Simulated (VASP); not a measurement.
Output of a VASP run:

**OSZICAR**
```
       N       E                     dE             d eps       ncg     rms          rms(c)
DAV:   1     0.126365094828E+03    0.12637E+03   -0.91888E+03   648   0.791E+02
DAV:   2    -0.117209441588E+02   -0.13809E+03   -0.13621E+03   680   0.224E+02
DAV:   3    -0.250244189167E+02   -0.13303E+02   -0.13036E+02   992   0.621E+01
DAV:   4    -0.252744037439E+02   -0.24998E+00   -0.24981E+00   696   0.867E+00
DAV:   5    -0.252894684812E+02   -0.15065E-01   -0.15062E-01   872   0.146E+00    0.182E+01
DAV:   6    -0.235986028922E+02    0.16909E+01   -0.72782E+00   592   0.153E+01    0.886E+00
DAV:   7    -0.234951697943E+02    0.10343E+00   -0.73471E-01   760   0.489E+00    0.302E+00
DAV:   8    -0.234899783404E+02    0.51915E-02   -0.96501E-02   680   0.178E+00    0.713E-01
DAV:   9    -0.234872320574E+02    0.27463E-02   -0.85863E-03   792   0.691E-01    0.406E-01
DAV:  10    -0.234865230765E+02    0.70898E-03   -0.33147E-03   752   0.410E-01    0.161E-01
DAV:  11    -0.234866578296E+02   -0.13475E-03   -0.12855E-04   680   0.940E-02    0.545E-02
DAV:  12    -0.234869130988E+02   -0.25527E-03   -0.45248E-04   624   0.880E-02    0.333E-02
DAV:  13    -0.234869843155E+02   -0.71217E-04   -0.17612E-05   768   0.268E-02    0.168E-02
DAV:  14    -0.234872788072E+02   -0.29449E-03   -0.12579E-04   640   0.447E-02    0.196E-02
DAV:  15    -0.234872873370E+02   -0.85299E-05   -0.84526E-06   744   0.127E-02    0.102E-02
DAV:  16    -0.234873696229E+02   -0.82286E-04   -0.61282E-06   616   0.106E-02    0.532E-03
DAV:  17    -0.234874337295E+02   -0.64107E-04   -0.63619E-06   624   0.920E-03    0.906E-03
DAV:  18    -0.234874856953E+02   -0.51966E-04   -0.56472E-06   632   0.994E-03    0.540E-03
DAV:  19    -0.234874959172E+02   -0.10222E-04   -0.10971E-06   584   0.296E-03    0.210E-03
DAV:  20    -0.234875012696E+02   -0.53524E-05   -0.66963E-07   528   0.193E-03    0.494E-04
DAV:  21    -0.234875022682E+02   -0.99856E-06   -0.11715E-07   504   0.783E-04
   1 F= -.23487502E+02 E0= -.23080071E+02  d E =-.814863E+00
```

OUTCAR:
```
------------------------ aborting loop because EDIFF is reached ----------------------------------------
  FORCE on cell =-STRESS in cart. coord.  units (eV):
  Direction    XX          YY          ZZ          XY          YZ          ZX
  --------------------------------------------------------------------------------------
  Total        0.1456995      0.1456996     -0.1759988     -0.0000000      0.0000000      0.0000000
  in kB        1.2444942      1.2444947     -1.5032953     -0.0000004      0.0000000      0.0000000
  external PRESSURE =       0.3285646 kB  Pullay stress =       0.0000000 kB
  volume of cell :      187.58
      direct lattice vectors                 reciprocal lattice vectors
     3.574966000  0.000000000  0.000000000     0.279722940  0.161498172  0.000000000
    -1.787484000  3.096012000  0.000000000     0.000000000  0.322996164  0.000000000
     0.000000000  0.000000000 16.947332000     0.000000000  0.000000000  0.059006338
 POSITION                                       TOTAL-FORCE (eV/Angst)
 -----------------------------------------------------------------------------------
      0.00000      0.00000      8.47367        -0.000000      0.000000      0.000000
     -0.00000      2.06401      9.94734        -0.000000      0.000000      0.015962
      1.78748      1.03200      6.99999         0.000000     -0.000000     -0.015962
 -----------------------------------------------------------------------------------
    total drift:                               -0.000000      0.000000      0.000000
  FREE ENERGIE OF THE ION-ELECTRON SYSTEM (eV)
  ---------------------------------------------------
  free  energy   TOTEN  =       -23.4875022682 eV

  energy  without entropy=      -22.6726388463  energy(sigma->0) =      -23.08007056
```
(Selected blocks of OUTCAR.)

**POSCAR**
```
ZrS2
1
    3.5749660000     0.0000000000     0.0000000000
   -1.7874840000     3.0960120000     0.0000000000
    0.0000000000     0.0000000000    16.9473320000
Zr S
1 2
Direct
  0.0000000000   0.0000000000   0.5000000000
  0.3333330000   0.6666670000   0.5869560000
  0.6666670000   0.3333330000   0.4130440000
```

### Question
Reconstruct the remaining input files.

### Answer
This is not unique; one that fits is the input of the run itself, LDA (Ceperley-Alder, Perdew-Zunger), plane waves, VASP's LDA PAW potentials (set 64).

INCAR:
```
SYSTEM = ZrS2
PREC = Accurate
ENCUT = 300
EDIFF = 1E-6
NELM = 100
ALGO = Normal
LREAL = .FALSE.
LASPH = .TRUE.
ISMEAR = -1
SIGMA = 0.5
LMAXMIX = 4
LWAVE = .FALSE.
LCHARG = .FALSE.
ISIF = 2
```

### KPOINTS
```
Automatic mesh
0
Gamma
11 11 1
0 0 0
```

POTCAR, in this order: Zr_sv S (LDA.64 set). Program: vasp_std.

At this cut-off the stress carries a Pulay error, which pulls relaxed volumes low. The cell holds a wide vacuum, so values per volume refer to the whole cell.

The cell is a sheet with vacuum, built from a generated structure.
